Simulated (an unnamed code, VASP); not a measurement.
# Si2Ru2Se in VASP and in the unnamed code

The input INCAR:

```
  PREC = Accurate
  ENCUT = 520
  EDIFF = 1E-7
  ISMEAR = -1
  SIGMA = 0.1
  LREAL = F
  LASPH = T
  NELM = 60
  ALGO = Fast
  ISIF = 2
  LWAVE = F
  LCHARG = F
  GGA = PE
  NBANDS = 29
```

The input KPOINTS:

```
regular mesh
0
Gamma
  9 9 9
```

Contents of POSCAR:

```
Si2Ru2Se
1.0
    0.0000000000      4.0947510000      0.0000000000
    4.0947510000      0.0000000000      0.0000000000
    2.0473750000      2.0473750000     -4.7583950000
Ru Si Se
2 2 1
Direct
    0.7500000000      0.2500000000      0.5000000000
    0.2500000000      0.7500000000      0.5000000000
    0.3750000000      0.3750000000      0.2500000000
    0.6250000000      0.6250000000      0.7500000000
    0.0000000000      0.0000000000      0.0000000000
```

Input for the unnamed code:

```yaml
crystal:
  lattice:
    - [0.0, 4.094751, 0.0]
    - [4.094751, 0.0, 0.0]
    - [2.047375, 2.047375, -4.758395]
  atoms:
    - { symbol: Ru, position: [0.75, 0.25, 0.5] }
    - { symbol: Ru, position: [0.25, 0.75, 0.5] }
    - { symbol: Si, position: [0.375, 0.375, 0.25] }
    - { symbol: Si, position: [0.625, 0.625, 0.75] }
    - { symbol: Se, position: [0.0, 0.0, 0.0] }
  symmetry: { tolerance: 0.0003 }
kpoints:
  mp_grid: { grid: [9, 9, 9], shift: [0, 0, 0] }
  band_path:
    path:
      - [0.0, 0.0, 0.0]
      - [0.5, 0.5, 0.5]
      - [0.5, 0.5, 0.25]
      - [0.0, 0.5, 0.0]
      - [0.0, 0.0, 0.0]
      - [0.0, 0.0, -0.5]
      - [0.0, 0.40743559, -0.2962822]
      - [0.0, 0.59256441, 0.2962822]
      - [0.0, 0.0, 0.0]
      - [0.5, 0.5, 0.5]
      - [0.40743559, 0.59256441, 0.5]
    npoints: 6
magnetization:
  spin_polarized: false
scf:
  occupations: { method: fermi_dirac }
  lower_state_search: "off"
  max_iter: 200
hamiltonian:
  pseudopotentials: { kind: paw }
  xc: pbe
basis:
  ecutwfc: 420
  fft_grid_basis: typed
output:
  forces: true
  stress: true
  eigenvalues: true
  bader: true
  populations: true
  elf: true
  write_potential: true
  volumetric_format: npy
  dos:
    e_range: [-12, 8]
    de: 0.05
    projected: { site_lists: { Ru: [Ru], Se: [Se], Si: [Si] } }
checkpoint:
  read: saved_state
```

Alike in both runs: task single point; functional PBE; k mesh 9 × 9 × 9; no spin polarisation.

|  | VASP | unnamed code |
| --- | --- | --- |
| version | VASP 6.6.1 | unnamed code |
| potentials or method | VASP PAW PBE potentials, release 64 (Ru_pv, Si, Se) | PAW plane waves |
| plane-wave cutoff (eV) | 520 | 420 |
| occupations | fermi-dirac, width 0.1 eV | fermi-dirac |
| valence electrons in the cell | 42 | 56 |

```tsv
	VASP	unnamed code	unnamed code less VASP
pressure (GPa)	2.6	2.6	-0.02
largest component of the traceless stress (GPa)	8.58	8.52	-0.057
rms of the force components (eV/Å)	0.243	0.236	-0.0075
```

Atom by atom the forces differ by 0.008 eV/Å (rms over components). The two sets of potentials don't hold the same shells in valence.
